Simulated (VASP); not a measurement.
Here is the system:

```
CELL_PARAMETERS angstrom
      0.00000     3.23823     3.23823
      3.23823     0.00000     3.23823
      3.23823     3.23823     0.00000
ATOMIC_POSITIONS crystal
  Sn 0.00000 0.00000 0.00000
  Sn 0.25000 0.25000 0.25000
```

All values below come from LDA (Ceperley-Alder, Perdew-Zunger), VASP's LDA PAW potentials (set 64) (plane waves; VASP). Numerical set-up: 520 eV cut-off, 10×10×10 Γ-centred mesh, first-order Methfessel-Paxton smearing of 0.10 eV, potentials Sn_d.

Task: The job: Sn (diamond), 2 atoms, LDA, static run, 520 eV, 10×10×10 Γ-centred mesh. Roughly how much core time does it take on a busy server core?

Result: About 20 core-seconds (one run on a shared machine, a rough figure). It had 47 irreducible k-points, 18 bands, up to 1850 plane waves and 12 electronic steps.

The compound is Sn in the diamond structure, grey tin, stable below 13 °C. It was relaxed first.
